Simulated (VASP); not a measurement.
Calculation: PBE GGA, VASP's PBE PAW potentials (set 64) (plane waves; VASP).

Input for VASP

### KPOINTS
```
Automatic mesh
0
Gamma
14 14 1
0 0 0
```

INCAR:
```
SYSTEM = Be(001) slab
PREC = Normal
ENCUT = 400
EDIFF = 1E-5
NELM = 100
ALGO = Normal
LREAL = .FALSE.
LASPH = .TRUE.
ISMEAR = 1
SIGMA = 0.1
GGA = PE
LWAVE = .TRUE.
LCHARG = .FALSE.
NELMIN = 4
LDIPOL = .TRUE.
IDIPOL = 3
DIPOL = 0.5 0.5 0.5
IBRION = 2
ISIF = 2
NSW = 50
EDIFFG = -0.03
```

### POSCAR
```
Be(001) slab
1
    2.2668380689     0.0000000000     0.0000000000
   -1.1334190344     1.9631391810     0.0000000000
    0.0000000000     0.0000000000    29.1374670665
Be
8
Direct
  0.6666670000   0.3333330000   0.3473740000
  0.3333330000   0.6666670000   0.2863230000
  0.6666670000   0.3333330000   0.4694750000
  0.3333330000   0.6666670000   0.4084240000
  0.6666670000   0.3333330000   0.5915760000
  0.3333330000   0.6666670000   0.5305250000
  0.6666670000   0.3333330000   0.7136770000
  0.3333330000   0.6666670000   0.6526260000
```

POTCAR, in this order: Be (PBE.64 set). Program: vasp_std.

Output

### OUTCAR
```
 ion  position               nearest neighbor table
   1  0.667  0.333  0.347-   4 2.21   4 2.21   4 2.21   2 2.21   2 2.21   2 2.21
   2  0.333  0.667  0.286-   1 2.21   1 2.21   1 2.21
   3  0.667  0.333  0.469-   6 2.21   6 2.21   6 2.21   4 2.21   4 2.21   4 2.21
   4  0.333  0.667  0.408-   1 2.21   1 2.21   1 2.21   3 2.21   3 2.21   3 2.21
   5  0.667  0.333  0.592-   8 2.21   8 2.21   8 2.21   6 2.21   6 2.21   6 2.21
   6  0.333  0.667  0.531-   3 2.21   3 2.21   3 2.21   5 2.21   5 2.21   5 2.21
   7  0.667  0.333  0.714-   8 2.21   8 2.21   8 2.21
   8  0.333  0.667  0.653-   5 2.21   5 2.21   5 2.21   7 2.21   7 2.21   7 2.21
  LATTYP: Found a hexagonal cell.
 ALAT       =     2.2668380689
 C/A-ratio  =    12.8537928960
 Subroutine PRICEL returns:
 Original cell was already a primitive cell.
 Subroutine GETGRP returns: Found 12 space group operations
The static configuration has the point symmetry D_3d.
The dynamic configuration has the point symmetry D_3d.
 Subroutine INISYM returns: Found 12 space group operations
 Subroutine IBZKPT returns following result:
 Found     24 irreducible k-points:

 Following reciprocal coordinates:
            Coordinates               Weight
  0.000000  0.000000  0.000000      1.000000
  0.071429 -0.000000  0.000000      6.000000
  0.142857  0.000000  0.000000      6.000000
  0.214286 -0.000000  0.000000      6.000000
  0.285714  0.000000  0.000000      6.000000
  0.357143  0.000000  0.000000      6.000000
  0.428571 -0.000000  0.000000      6.000000
  0.500000  0.000000  0.000000      3.000000
  0.071429  0.071429  0.000000      6.000000
  0.142857  0.071429  0.000000     12.000000
  0.214286  0.071429  0.000000     12.000000
  0.285714  0.071429  0.000000     12.000000
  0.357143  0.071429  0.000000     12.000000
  0.428571  0.071429  0.000000     12.000000
  0.142857  0.142857  0.000000      6.000000
  0.214286  0.142857  0.000000     12.000000
  0.285714  0.142857  0.000000     12.000000
  0.357143  0.142857  0.000000     12.000000
  0.428571  0.142857  0.000000      6.000000
  0.214286  0.214286  0.000000      6.000000
  0.285714  0.214286  0.000000     12.000000
  0.357143  0.214286  0.000000     12.000000
  0.285714  0.285714  0.000000      6.000000
  0.357143  0.285714  0.000000      6.000000
   k-points           NKPTS =     24   k-points in BZ     NKDIM =     24   number of bands    NBANDS=     13
   number of dos      NEDOS =    301   number of ions     NIONS =      8
   total plane-waves  NPLWV =  20736
   dimension x,y,z NGX =    12 NGY =   12 NGZ =  144
   dimension x,y,z NGXF=    24 NGYF=   24 NGZF=  288
   ions per type =               8
   PREC   = normal    normal or accurate (medium, high low for compatibility)
   ISTART =      0    job   : 0-new  1-cont  2-samecut
   ICHARG =      2    charge: 1-file 2-atom 10-const
   ISPIN  =      1    spin polarized calculation?
   LNONCOLLINEAR =      F non collinear calculations
   LSORBIT =      F    spin-orbit coupling
   INIWAV =      1    electr: 0-lowe 1-rand  2-diag
   ENCUT  =  400.0 eV  29.40 Ry    5.42 a.u.   3.70  3.70 47.52*2*pi/ulx,y,z
   NELM   =    100;   NELMIN=  4; NELMDL= -5     # of ELM steps
   EDIFF  = 0.1E-04   stopping-criterion for ELM
   LREAL  =      F    real-space projection
   NLSPLINE    = F    spline interpolate recip. space projectors
   LMAXMIX     =    2 max onsite mixed and CHGCAR
   VOSKOWN=      0    Vosko Wilk Nusair interpolation
   EDIFFG = -.3E-01   stopping-criterion for IOM
   NSW    =     50    number of steps for IOM
   NBLOCK =      1;   KBLOCK =     50    inner block; outer block
   IBRION =      2    ionic relax: 0-MD 1-quasi-New 2-CG
   NFREE  =      1    steps in history (QN), initial steepest desc. (CG)
   ISIF   =      2    stress and relaxation
   ISYM   =      2    0-nonsym 1-usesym 2-fastsym
   TEIN   =    0.0    initial temperature
...
```

OSZICAR:
```
       N       E                     dE             d eps       ncg     rms          rms(c)
DAV:   1     0.337318408462E+02    0.33732E+02   -0.52002E+03   648   0.773E+02
DAV:   2    -0.272732385690E+02   -0.61005E+02   -0.56193E+02   860   0.158E+02
DAV:   3    -0.299555111728E+02   -0.26823E+01   -0.26050E+01   877   0.316E+01
DAV:   4    -0.300150015237E+02   -0.59490E-01   -0.58848E-01   863   0.523E+00
DAV:   5    -0.300165464414E+02   -0.15449E-02   -0.15446E-02   959   0.771E-01    0.289E+00
DAV:   6    -0.294854818634E+02    0.53106E+00   -0.19423E+00   771   0.784E+00    0.183E+00
DAV:   7    -0.292601110393E+02    0.22537E+00   -0.93554E-01   813   0.856E+00    0.116E+00
DAV:   8    -0.291501395245E+02    0.10997E+00   -0.22263E-01   767   0.319E+00    0.404E-01
DAV:   9    -0.291364935148E+02    0.13646E-01   -0.25001E-02   789   0.124E+00    0.158E-01
DAV:  10    -0.291338873874E+02    0.26061E-02   -0.44294E-03   804   0.495E-01    0.969E-02
DAV:  11    -0.291324918781E+02    0.13955E-02   -0.33510E-03   810   0.432E-01    0.454E-02
DAV:  12    -0.291328670480E+02   -0.37517E-03   -0.43469E-03   813   0.446E-01    0.536E-02
DAV:  13    -0.291329873931E+02   -0.12035E-03   -0.24483E-03   762   0.441E-01    0.330E-02
DAV:  14    -0.291331298582E+02   -0.14247E-03   -0.77625E-04   825   0.236E-01    0.141E-02
DAV:  15    -0.291332965348E+02   -0.16668E-03   -0.89199E-05   747   0.663E-02    0.598E-03
DAV:  16    -0.291333483860E+02   -0.51851E-04   -0.11844E-05   580   0.332E-02    0.242E-03
DAV:  17    -0.291333817841E+02   -0.33398E-04   -0.12197E-05   484   0.187E-02    0.184E-03
DAV:  18    -0.291334144065E+02   -0.32622E-04   -0.41423E-06   442   0.129E-02    0.179E-03
DAV:  19    -0.291334477964E+02   -0.33390E-04   -0.42716E-06   468   0.110E-02    0.681E-04
DAV:  20    -0.291334601947E+02   -0.12398E-04   -0.79375E-07   427   0.418E-03    0.369E-04
DAV:  21    -0.291334635512E+02   -0.33565E-05   -0.18565E-07   412   0.213E-03
   1 F= -.29133464E+02 E0= -.29132478E+02  d E =-.291335E+02
       N       E                     dE             d eps       ncg     rms          rms(c)
DAV:   1    -0.291373073159E+02   -0.38471E-02   -0.51982E-02   624   0.126E+00    0.656E-02
DAV:   2    -0.291370535283E+02    0.25379E-03   -0.13588E-03   774   0.285E-01    0.329E-02
DAV:   3    -0.291370413667E+02    0.12162E-04   -0.42951E-04   762   0.137E-01    0.180E-02
DAV:   4    -0.291369910220E+02    0.50345E-04   -0.14573E-04   782   0.105E-01    0.536E-03
DAV:   5    -0.291369903295E+02    0.69250E-06   -0.16122E-05   552   0.307E-02
   2 F= -.29136990E+02 E0= -.29136128E+02  d E =-.352678E-02
       N       E                     dE             d eps       ncg     rms          rms(c)
DAV:   1    -0.291411044053E+02   -0.41134E-02   -0.19717E-01   624   0.245E+00    0.131E-01
DAV:   2    -0.291400874663E+02    0.10169E-02   -0.55541E-03   774   0.587E-01    0.644E-02
DAV:   3    -0.291400100712E+02    0.77395E-04   -0.16933E-03   740   0.302E-01    0.368E-02
DAV:   4    -0.291398338767E+02    0.17619E-03   -0.56985E-04   797   0.205E-01    0.114E-02
DAV:   5    -0.291398313874E+02    0.24893E-05   -0.69519E-05   759   0.642E-02
   3 F= -.29139831E+02 E0= -.29139186E+02  d E =-.636784E-02
       N       E                     dE             d eps       ncg     rms          rms(c)
DAV:   1    -0.291420967365E+02   -0.22629E-02   -0.43723E-02   624   0.130E+00    0.521E-02
DAV:   2    -0.291419119343E+02    0.18480E-03   -0.14401E-03   745   0.295E-01    0.216E-02
DAV:   3    -0.291419093169E+02    0.26174E-05   -0.18115E-04   806   0.117E-01    0.152E-02
DAV:   4    -0.291418922633E+02    0.17054E-04   -0.68802E-05   815   0.696E-02    0.701E-03
DAV:   5    -0.291418914901E+02    0.77322E-06   -0.12245E-05   502   0.250E-02
   4 F= -.29141891E+02 E0= -.29141250E+02  d E =-.206010E-02
       N       E                     dE             d eps       ncg     rms          rms(c)
DAV:   1    -0.291448278836E+02   -0.29356E-02   -0.20804E-01   624   0.284E+00    0.114E-01
DAV:   2    -0.291438819238E+02    0.94596E-03   -0.68034E-03   729   0.645E-01    0.452E-02
DAV:   3    -0.291438608565E+02    0.21067E-04   -0.55244E-04   798   0.189E-01    0.250E-02
DAV:   4    -0.291438452788E+02    0.15578E-04   -0.19036E-04   818   0.115E-01    0.138E-02
DAV:   5    -0.291438382066E+02    0.70722E-05   -0.47416E-05   809   0.507E-02
   5 F= -.29143838E+02 E0= -.29143099E+02  d E =-.400682E-02
       N       E                     dE             d eps       ncg     rms          rms(c)
DAV:   1    -0.291456167616E+02   -0.17715E-02   -0.45018E-02   624   0.137E+00    0.428E-02
DAV:   2    -0.291455471006E+02    0.69661E-04   -0.10769E-03   734   0.251E-01    0.207E-02
DAV:   3    -0.291455313125E+02    0.15788E-04   -0.16810E-04   815   0.113E-01    0.144E-02
DAV:   4    -0.291455199017E+02    0.11411E-04   -0.52978E-05   812   0.602E-02    0.537E-03
DAV:   5    -0.291455204658E+02   -0.56414E-06   -0.80441E-06   432   0.210E-02
   6 F= -.29145520E+02 E0= -.29144735E+02  d E =-.168226E-02
       N       E                     dE             d eps       ncg     rms          rms(c)
DAV:   1    -0.291486804329E+02   -0.31605E-02   -0.40487E-01   624   0.410E+00    0.127E-01
DAV:   2    -0.291480473334E+02    0.63310E-03   -0.95433E-03   669   0.741E-01    0.592E-02
DAV:   3    -0.291479607131E+02    0.86620E-04   -0.12507E-03   815   0.305E-01    0.386E-02
DAV:   4    -0.291478778648E+02    0.82848E-04   -0.42795E-04   810   0.174E-01    0.157E-02
DAV:   5    -0.291478807597E+02   -0.28949E-05   -0.70904E-05   757   0.602E-02
   7 F= -.29147881E+02 E0= -.29146921E+02  d E =-.404255E-02
       N       E                     dE             d eps       ncg     rms          rms(c)
DAV:   1    -0.291497842302E+02   -0.19064E-02   -0.85041E-02   624   0.194E+00    0.528E-02
DAV:   2    -0.291497241388E+02    0.60091E-04   -0.20880E-03   769   0.361E-01    0.267E-02
DAV:   3    -0.291496842393E+02    0.39899E-04   -0.33424E-04   792   0.157E-01    0.179E-02
DAV:   4    -0.291496747272E+02    0.95122E-05   -0.74493E-05   825   0.689E-02
   8 F= -.29149675E+02 E0= -.29148632E+02  d E =-.179397E-02
       N       E                     dE             d eps       ncg     rms          rms(c)
DAV:   1    -0.291515837469E+02   -0.18995E-02   -0.30852E-01   624   0.369E+00    0.101E-01
DAV:   2    -0.291513482208E+02    0.23553E-03   -0.75077E-03   769   0.677E-01    0.498E-02
DAV:   3    -0.291512292035E+02    0.11902E-03   -0.11589E-03   800   0.292E-01    0.332E-02
DAV:   4    -0.291511948591E+02    0.34344E-04   -0.26251E-04   815   0.132E-01    0.134E-02
DAV:   5    -0.291511908009E+02    0.40583E-05   -0.55575E-05   749   0.550E-02
   9 F= -.29151191E+02 E0= -.29150045E+02  d E =-.331004E-02
```

**OUTCAR**
```
------------------------ aborting loop because EDIFF is reached ----------------------------------------
  FORCE on cell =-STRESS in cart. coord.  units (eV):
  Direction    XX          YY          ZZ          XY          YZ          ZX
  --------------------------------------------------------------------------------------
  Total       -2.2289644     -2.2289640      0.0960724     -0.0000000      0.0000000      0.0000000
  in kB      -27.5416741    -27.5416692      1.1870954     -0.0000000      0.0000000      0.0000000
  external PRESSURE =     -17.9654160 kB  Pullay stress =       0.0000000 kB
  volume of cell :      129.67
      direct lattice vectors                 reciprocal lattice vectors
     2.266838069  0.000000000  0.000000000     0.441143112  0.254694117  0.000000000
    -1.133419034  1.963139181  0.000000000     0.000000000  0.509388234  0.000000000
     0.000000000  0.000000000 29.137467067     0.000000000  0.000000000  0.034320073
 POSITION                                       TOTAL-FORCE (eV/Angst)
 -----------------------------------------------------------------------------------
      1.13342      0.65438     10.06181        -0.000000      0.000000     -0.008589
     -0.00000      1.30876      8.22713        -0.000000      0.000000     -0.002644
      1.13342      0.65438     13.66846         0.000000     -0.000000      0.004360
     -0.00000      1.30876     11.86581         0.000000     -0.000000     -0.003807
      1.13342      0.65438     17.27166        -0.000000      0.000000      0.003807
     -0.00000      1.30876     15.46900        -0.000000      0.000000     -0.004360
      1.13342      0.65438     20.91034         0.000000      0.000000      0.002644
     -0.00000      1.30876     19.07566         0.000000     -0.000000      0.008589
 -----------------------------------------------------------------------------------
    total drift:                               -0.000000     -0.000000      0.000000
  FREE ENERGIE OF THE ION-ELECTRON SYSTEM (eV)
  ---------------------------------------------------
  free  energy   TOTEN  =       -29.1511908009 eV

  energy  without entropy=      -29.1477528910  energy(sigma->0) =      -29.15004483

 reached required accuracy - stopping structural energy minimisation
```
(Selected blocks of OUTCAR.)

CONTCAR:
```
Be(001) slab
   1.00000000000000
     2.2668380688999998    0.0000000000000000    0.0000000000000000
    -1.1334190343999999    1.9631391810000001    0.0000000000000000
     0.0000000000000000    0.0000000000000000   29.1374670665000011
  Be
     8
Direct
     0.6666669999999968    0.3333330000000032    0.3453220421788838
     0.3333330000000032    0.6666669999999968    0.2823557446581013
     0.6666669999999968    0.3333330000000032    0.4691026261273208
     0.3333330000000032    0.6666669999999968    0.4072354765934708
     0.6666669999999968    0.3333330000000032    0.5927645234065294
     0.3333330000000032    0.6666669999999968    0.5308973738726790
     0.6666669999999968    0.3333330000000032    0.7176442553418986
     0.3333330000000032    0.6666669999999968    0.6546779578211163
```

File OUTCAR:
```
 val. band max:        0.5235468209   @ k =   0.3571   0.2857   0.0000

 cond. band min:       0.5360669943   @ k =   0.2857   0.0714   0.0000


 Fermi energy:         0.5349034759

 k-point     1 :       0.0000    0.0000    0.0000
  band No.  band energies     occupation
      1     -10.4074      2.00000
      2      -9.8210      2.00000
      3      -9.1176      2.00000
      4      -8.2583      2.00000
      5      -7.2099      2.00000
      6      -5.9757      2.00000
      7      -4.6954      2.00000
      8      -2.1774      2.00000
      9      -1.9870      2.00000
     10       2.6229      0.00000
     11       4.3371      0.00000
     12       5.2797      0.00000
     13       5.6318      0.00000

 k-point     2 :       0.0714   -0.0000    0.0000
  band No.  band energies     occupation
      1     -10.2603      2.00000
      2      -9.6734      2.00000
      3      -8.9691      2.00000
      4      -8.1083      2.00000
      5      -7.0574      2.00000
      6      -5.8186      2.00000
      7      -4.5261      2.00000
      8      -2.0159      2.00000
      9      -1.8123      2.00000
     10       2.6956      0.00000
     11       4.4491      0.00000
     12       5.4507      0.00000
     13       5.8115      0.00000

 k-point     3 :       0.1429    0.0000    0.0000
  band No.  band energies     occupation
      1      -9.8188      2.00000
      2      -9.2306      2.00000
      3      -8.5240      2.00000
      4      -7.6593      2.00000
      5      -6.6024      2.00000
      6      -5.3509      2.00000
      7      -4.0233      2.00000
      8      -1.5396      2.00000
      9      -1.2905      2.00000
     10       2.9022      0.00000
     11       4.7581      0.00000
     12       5.9467      0.00000
     13       6.3528      0.00000

 k-point     4 :       0.2143   -0.0000    0.0000
  band No.  band energies     occupation
      1      -9.0830      2.00000
      2      -8.4937      2.00000
      3      -7.7849      2.00000
...
```

The cell is a thin slab with vacuum, built from Be (hcp): (001) face.
